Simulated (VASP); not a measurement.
A cell of WC (wc) near equilibrium:

```yaml
crystal:
  lattice:
    - [1.46242, -2.53299, 0.00000]
    - [1.46242, 2.53299, 0.00000]
    - [0.00000, 0.00000, 2.84838]
  atoms:
    - { symbol: W, position: [0.00000, 0.00000, 0.00000] }
    - { symbol: C, position: [0.33333, 0.66667, 0.50000] }
```

All values below come from PBE GGA, VASP's PBE PAW potentials (set 64) (plane waves; VASP).

| run | ΔE (meV/atom) | σxx | σyy | σzz | largest shear component, with its sign (GPa) | largest force (eV/Å) |
|---|---|---|---|---|---|---|
| as it is | 0.0 | -0.17 | -0.17 | 0.61 | 0.00 | 0.000 |
| after one change | 15.9 | 6.69 | 13.53 | 18.59 | 0.00 | 0.107 |
Stress is in GPa, positive when the cell is compressed.

Question: Which change was made?
A) biaxial strain of +2.0 % in the yz plane
B) atom 2 (C) moved by -0.150 Å along z
C) uniaxial strain of -2.0 % along x
D) biaxial strain of -1.5 % in the yz plane

Answer: D, biaxial strain of -1.5 % in the yz plane

The compound is WC in the wc structure.
